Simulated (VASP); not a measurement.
Given:

```xyz
6
Lattice="3.1453 0.0000 0.0000 -1.5726 2.7239 0.0000 0.0000 0.0000 24.9156" Properties=species:S:1:pos:R:3 pbc="T T T"
Mo     1.5726     0.9080     9.4331
Mo     0.0000     1.8159    15.4825
S      0.0000     1.8159    10.9988
S      0.0000     1.8159     7.8648
S      1.5726     0.9080    17.0508
S      1.5726     0.9080    13.9167
```

The numbers are results of PBE GGA with D3 dispersion (Becke-Johnson damping), VASP's PBE PAW potentials (set 64) (plane waves; VASP), not measurements. Numerical set-up: PREC = Normal, 400 eV cut-off, 12×12×1 Γ-centred mesh, Gaussian smearing of 0.050 eV, potentials Mo_sv S.

Q: Estimate the energy per atom (σ→0).

A: 
```json
{
 "energy per atom (σ→0)": "-7.645 eV/atom"
}
```

Total energies compare only between runs with the same potentials, cut-off and functional.

The cell is a sheet with vacuum, built from MoS2 (2H layered).
